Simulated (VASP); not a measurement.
An input for Quantum ESPRESSO's pw.x (written as the equivalent of a VASP run, and not itself run):

```
&CONTROL
  calculation = 'scf'
  pseudo_dir = './pseudo'
  outdir = './out'
  tprnfor = .true.
  tstress = .true.
/
&SYSTEM
  ibrav = 0
  nat = 3
  ntyp = 2
  ecutwfc = 98
  occupations = 'smearing'
  smearing = 'fermi-dirac'
  degauss = 0.003675
  input_dft = 'pbe'
/
&ELECTRONS
  conv_thr = 7.3e-08
  electron_maxstep = 100
/
ATOMIC_SPECIES
  Si 28.085 Si.upf
  Ni 58.693 Ni.upf
CELL_PARAMETERS angstrom
     0.0000000    2.7363780    2.7363780
     2.7363780    0.0000000    2.7363780
     2.7363780    2.7363780    0.0000000
ATOMIC_POSITIONS crystal
  Si   0.2580970  0.2538570  0.2502250
  Si   0.7517700  0.7473810  0.7471100
  Ni  -0.0098670 -0.0012370  0.0026650
K_POINTS automatic
  14 14 14 0 0 0
```

Problem. Write the VASP files for the same calculation (PBE).

Solution. Several could match; the one computed here: 
File KPOINTS:
```
Automatic mesh
0
Gamma
14 14 14
0 0 0
```

File POSCAR:
```
NiSi2
1
    0.0000000000     2.7363780000     2.7363780000
    2.7363780000     0.0000000000     2.7363780000
    2.7363780000     2.7363780000     0.0000000000
Si Ni
2 1
Direct
  0.2580970000   0.2538570000   0.2502250000
  0.7517700000   0.7473810000   0.7471100000
 -0.0098670000  -0.0012370000   0.0026650000
```

**INCAR**
```
# general
SYSTEM  = NiSi2
PREC    = Accurate
ENCUT   = 300
LREAL   = F
LASPH   = T   # aspherical one-centre terms

# electronic loop
EDIFF   = 1E-6   # SCF stop (eV)
NELM    = 100   # most electronic steps
ALGO    = Normal
LMAXMIX = 4

# smearing
ISMEAR  = -1   # Fermi-Dirac
SIGMA   = 0.05   # width (eV)

# functional
GGA     = PE

# ions
ISIF    = 2   # forces and stress, cell fixed

# output
LWAVE   = F
LCHARG  = F
```

POTCAR, in this order: Si Ni (PBE.64 set). Program: vasp_std.

What does not carry over: the potentials are each code's own (VASP's PAW set, PseudoDojo norm-conserving files in pw.x), so ENCUT and ecutwfc are chosen apart and not converted; conv_thr bounds pw.x's estimated SCF error, while EDIFF bounds the energy change between steps.

The structure is a typed NiSi2 crystal. The cell was not relaxed at this level, atoms are displaced from their ideal sites.
